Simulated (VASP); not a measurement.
Computed with PBE GGA, VASP's PBE PAW potentials (set 64) (plane waves; VASP 6.6.1).

VASP input:

File POSCAR:
```
TiN
1.0
  0.0000000000   2.1243941029   2.1243941029
  2.1243941029   0.0000000000   2.1243941029
  2.1243941029   2.1243941029   0.0000000000
Ti N
1 1
Cart
  0.0000000000   0.0000000000   0.0000000000
  2.1243941029   2.1243941029   2.1243941029
```

**INCAR**
```
ALGO = Normal
EDIFF = 1E-6
EDIFFG = -0.02
ENCUT = 620
GGA = PE
IBRION = 2
ISIF = 3
ISMEAR = 1
LASPH = T
LCHARG = F
LMAXMIX = 4
LREAL = F
LWAVE = F
NELM = 100
NSW = 40
PREC = Accurate
SIGMA = 0.1
SYSTEM = TiN
```

File KPOINTS:
```
K-points
0
Gamma
  15 15 15
```

POTCAR, in this order: Ti_sv N (PBE.64 set). Program: vasp_std.

Question: What will the output report for the number of irreducible k-points (NKPTS), largest plane-wave count, number of space-group operations, FFT grid (NGX, NGY, NGZ)?

Answer: 
```yaml
number of irreducible k-points (NKPTS): 120
largest_plane_wave_count: 685
number_of_space_group_operations: 48
FFT grid (NGX, NGY, NGZ): 24 × 24 × 24
```

The compound is TiN in the rock salt structure. It was relaxed first. The electron count is odd and the run is not spin-polarised, which forces a metal.
